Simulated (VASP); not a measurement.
OSZICAR of a VASP run on AgCl (rock salt):

File OSZICAR:
```
       N       E                     dE             d eps       ncg     rms          rms(c)
DAV:   1     0.872970028984E+02    0.87297E+02   -0.89578E+03   778   0.127E+03
DAV:   2    -0.165188616892E+02   -0.10382E+03   -0.97792E+02   884   0.256E+02
DAV:   3    -0.205620018753E+02   -0.40431E+01   -0.40307E+01   864   0.556E+01
DAV:   4    -0.205937725862E+02   -0.31771E-01   -0.31768E-01   859   0.545E+00
DAV:   5    -0.205941886232E+02   -0.41604E-03   -0.41604E-03   849   0.605E-01    0.680E+00
DAV:   6    -0.192169735347E+02    0.13772E+01   -0.55737E+00   754   0.315E+01    0.539E+00
DAV:   7    -0.192844043867E+02   -0.67431E-01   -0.12582E-01   789   0.345E+00    0.373E+00
DAV:   8    -0.191949032621E+02    0.89501E-01   -0.24657E-01   769   0.466E+00    0.699E-01
DAV:   9    -0.192543458889E+02   -0.59443E-01   -0.58507E-02   759   0.357E+00    0.363E-01
DAV:  10    -0.192528260973E+02    0.15198E-02   -0.22438E-02   759   0.189E+00    0.274E-01
DAV:  11    -0.192516819732E+02    0.11441E-02   -0.10905E-03   769   0.378E-01    0.207E-01
DAV:  12    -0.192690749109E+02   -0.17393E-01   -0.39716E-03   754   0.950E-01    0.179E-01
DAV:  13    -0.192692868414E+02   -0.21193E-03   -0.65866E-04   774   0.274E-01    0.834E-02
DAV:  14    -0.192692841573E+02    0.26841E-05   -0.59106E-05   794   0.101E-01    0.428E-02
DAV:  15    -0.192693005224E+02   -0.16365E-04   -0.28391E-05   754   0.616E-02    0.227E-02
DAV:  16    -0.192693002809E+02    0.24156E-06   -0.17990E-06   795   0.130E-02
   1 F= -.19269300E+02 E0= -.19269300E+02  d E =-.192693E+02
```

### Question
Which electronic solver shows in the log?

### Answer
It is blocked Davidson (ALGO = Normal, or the opening steps of other solvers). The INCAR had ALGO = Normal.

### Question
Can the final energy be trusted as converged?

### Answer
The calculation finished and met its thresholds. It stopped with EDIFF = 1E-6, NELM = 100, NSW = 60 and EDIFFG = -0.01 after 1 ionic step (TPSS meta-GGA, plane waves, VASP's PBE PAW potentials (set 64)).

The compound is AgCl in the rock salt structure. The run was a relaxation of ions and cell (ISIF = 3); the starting cell already met the stopping criterion, so it was left unchanged.
